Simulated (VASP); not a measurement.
A convergence study with VASP on AuAl$_{2}$ (fluorite): one setting is varied, all else stays as given below, so the limit is that of these other settings. The cell's lengths are 1 % over those of the tabulated start and one atom is moved, so it is off equilibrium.

```
CELL_PARAMETERS angstrom
      0.00000     3.03000     3.03000
      3.03000     0.00000     3.03000
      3.03000     3.03000     0.00000
ATOMIC_POSITIONS crystal
  Al 0.25000 0.25000 0.25000
  Al 0.75000 0.75000 0.75000
  Au 0.99000 0.01000 0.01000
```

Computed with PBE GGA, VASP's PBE PAW potentials (set 64) (plane waves; VASP). The tightest run used: 1000 eV cut-off, 10×10×10 Γ-centred mesh, first-order Methfessel-Paxton smearing of 0.10 eV, potentials Al Au.

The reference is ENCUT = 1000, which took about 3 core-minutes. Times come from single runs on busy shared machines, so they are rough: good to a factor of about 2.

Problem. Of the settings ENCUT = 150; ENCUT = 200; ENCUT = 250; ENCUT = 300; ENCUT = 350; ENCUT = 400; ENCUT = 450; ENCUT = 500; ENCUT = 550; ENCUT = 600; ENCUT = 650; ENCUT = 700; ENCUT = 750; ENCUT = 800; ENCUT = 850; ENCUT = 1000, which is the lowest that keeps the difference from the reference in E (eV/atom) within 0.001 from there on, and what does it cost?

Solution. ENCUT = 350; its cost over the reference is about 1/8.
```json
[
 {"setting": "ENCUT = 150", "difference in E (eV/atom)": "0.2398", "cost over the reference": "about 1/20"},
 {"setting": "ENCUT = 200", "difference in E (eV/atom)": "0.0389", "cost over the reference": "about 1/20"},
 {"setting": "ENCUT = 250", "difference in E (eV/atom)": "0.0012", "cost over the reference": "about 1/10"},
 {"setting": "ENCUT = 300", "difference in E (eV/atom)": "0.0020", "cost over the reference": "about 1/10"},
 {"setting": "ENCUT = 350", "difference in E (eV/atom)": "0.0002", "cost over the reference": "about 1/8"},
 {"setting": "ENCUT = 400", "difference in E (eV/atom)": "0.0001", "cost over the reference": "about 1/8"},
 {"setting": "ENCUT = 450", "difference in E (eV/atom)": "0.0001", "cost over the reference": "about 1/6"},
 {"setting": "ENCUT = 500", "difference in E (eV/atom)": "0.0000", "cost over the reference": "about 1/7"},
 {"setting": "ENCUT = 550", "difference in E (eV/atom)": "0.0001", "cost over the reference": "about 1/3"},
 {"setting": "ENCUT = 600", "difference in E (eV/atom)": "0.0001", "cost over the reference": "about 1/3"},
 {"setting": "ENCUT = 650", "difference in E (eV/atom)": "0.0000", "cost over the reference": "about 1/4"},
 {"setting": "ENCUT = 700", "difference in E (eV/atom)": "0.0000", "cost over the reference": "about 1/3"},
 {"setting": "ENCUT = 750", "difference in E (eV/atom)": "0.0000", "cost over the reference": "about 1/3"},
 {"setting": "ENCUT = 800", "difference in E (eV/atom)": "0.0000", "cost over the reference": "within a factor of 2"},
 {"setting": "ENCUT = 850", "difference in E (eV/atom)": "0.0000", "cost over the reference": "within a factor of 2"},
 {"setting": "ENCUT = 1000", "difference in E (eV/atom)": "0.0000", "cost over the reference": "reference"}
]
```

Left out are rungs that failed or repeat a setting and relaxations that didn't move; long series are thinned to 24 rows.

The compound is AuAl2 in the fluorite structure. The cell was not relaxed at this level, it is distorted from the ideal structure. The electron count is odd and the run is not spin-polarised, which forces a metal.
